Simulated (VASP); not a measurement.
VASP runs on WSi2 (atoms displaced from the space group 139 structure) share one base input (PBE GGA, plane waves, VASP's PBE PAW potentials (set 64)) and change the settings named in each case.

POSCAR:
```
WSi2
3.9150
 -0.4099616858   0.4099616858   1.0000000000
  0.4099616858  -0.4099616858   1.0000000000
  0.4099616858   0.4099616858  -1.0000000000
Si W
2 1
Cartesian
  0.0170474368   0.0037310613   1.3248450000
 -0.0333614521   0.0166448544   0.6873830000
  0.0163152452  -0.0203763257  -0.0122290000
```

INCAR:
```
SYSTEM = WSi2
PREC = Accurate
ENCUT = 300
EDIFF = 1E-6
NELM = 100
ALGO = Normal
LREAL = .FALSE.
LASPH = .TRUE.
ISMEAR = 0
SIGMA = 0.136
GGA = PE
LMAXMIX = 6
LWAVE = .FALSE.
LCHARG = .FALSE.
ISIF = 2
```

File KPOINTS:
```
Automatic
0
G
  7 7 9
```

POTCAR, in this order: Si W_sv (PBE.64 set). Program: vasp_std.

```tsv
change	E(σ→0) (eV/atom)	pressure (GPa)	largest force (eV/Å)	−TS (eV)
base run	-8.1302	9.04	3.200	-0.0019
GGA removed, POTCAR Si W_sv (LDA.64 set)	-8.9880	?	?	?
GGA_COMPAT = .FALSE., LNONCOLLINEAR = .TRUE., LSORBIT = .TRUE., MAGMOM = 0.0 0.0 0.0 0.0 0.0 0.0 0.0 0.0 0.0, program vasp_ncl	-8.3903	?	?	?
KPOINTS 2×2×3 Γ-centred mesh	-8.1849	8.75	3.166	-0.0128
```

### Question
Fill in the missing entries.

### Answer

- GGA_COMPAT = .FALSE., LNONCOLLINEAR = .TRUE., LSORBIT = .TRUE., MAGMOM = 0.0 0.0 0.0 0.0 0.0 0.0 0.0 0.0 0.0, program vasp_ncl, pressure (GPa): 9.27
- GGA_COMPAT = .FALSE., LNONCOLLINEAR = .TRUE., LSORBIT = .TRUE., MAGMOM = 0.0 0.0 0.0 0.0 0.0 0.0 0.0 0.0 0.0, program vasp_ncl, largest force (eV/Å): 3.189
- GGA_COMPAT = .FALSE., LNONCOLLINEAR = .TRUE., LSORBIT = .TRUE., MAGMOM = 0.0 0.0 0.0 0.0 0.0 0.0 0.0 0.0 0.0, program vasp_ncl, −TS (eV): -0.0016
- GGA removed, POTCAR Si W_sv (LDA.64 set), pressure (GPa): 0.50
- GGA removed, POTCAR Si W_sv (LDA.64 set), largest force (eV/Å): 2.953
- GGA removed, POTCAR Si W_sv (LDA.64 set), −TS (eV): -0.0018

Energies of different potentials or functionals have different zeros.  Unless said otherwise, spin-orbit coupling is left out, though it shifts the bands of the heavy elements here. At 300 eV the pressure can carry a Pulay error.

Left out are runs that ran out of time, are held back, or changed the cell or the kind of run, fixed moments of cells without a moment, rows past the twelfth, gaps on odd meshes, pressures of charged cells and columns that move by less than the noise.

The structure is a typed WSi2 crystal. The cell was not relaxed at this level, its atoms were moved at random.
